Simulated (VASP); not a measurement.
Given:

```yaml
crystal:
  lattice:
    - [4.48425, 0.00000, 0.00000]
    - [0.00000, 4.48425, 0.00000]
    - [0.00000, 0.00000, 4.48425]
  atoms:
    - { symbol: Mn, position: [0.36354, 0.13646, 0.86354] }
    - { symbol: Mn, position: [0.13646, 0.86354, 0.36354] }
    - { symbol: Mn, position: [0.86354, 0.36354, 0.13646] }
    - { symbol: Mn, position: [0.63646, 0.63646, 0.63646] }
    - { symbol: Si, position: [0.65422, 0.84578, 0.15422] }
    - { symbol: Si, position: [0.84578, 0.15422, 0.65422] }
    - { symbol: Si, position: [0.15422, 0.65422, 0.84578] }
    - { symbol: Si, position: [0.34578, 0.34578, 0.34578] }
```

All values below come from PBE GGA, VASP's PBE PAW potentials (set 64) (plane waves; VASP). Settings: 300 eV cut-off, 8×8×8 Γ-centred mesh, Gaussian smearing of 0.14 eV, potentials Mn_pv Si.

At this cut-off the stress carries a Pulay error, which pulls relaxed volumes low. The run has a spin-polarised start. Other spin orders were not tried in this run.

### Question
Predict the cell moment, energy per atom (σ→0), pressure, largest force, band gap (on the k-mesh) with the smallest direct gap where there is one.

### Answer

band gap (on the k-mesh): none (metal, semimetal or under 0.01 eV)
cell moment: 3.78 μB
energy per atom (σ→0): -740.2 kJ/mol-atom
pressure: 4.21 GPa
largest force: 0.00204 Ha/bohr

### Question
Give the moment on each site (PAW-sphere projection).

### Answer

```tsv
site	moment (μB)
Mn1	1.00
Mn2	1.00
Mn3	1.00
Mn4	1.00
Si5	-0.04
Si6	-0.04
Si7	-0.04
Si8	-0.04
```

The absolute energy has meaning only against runs of the same code, potentials and settings.

The structure comes from a computed database's MnSi entry; how it stands against other phases isn't given here. The cell was not relaxed at this level.
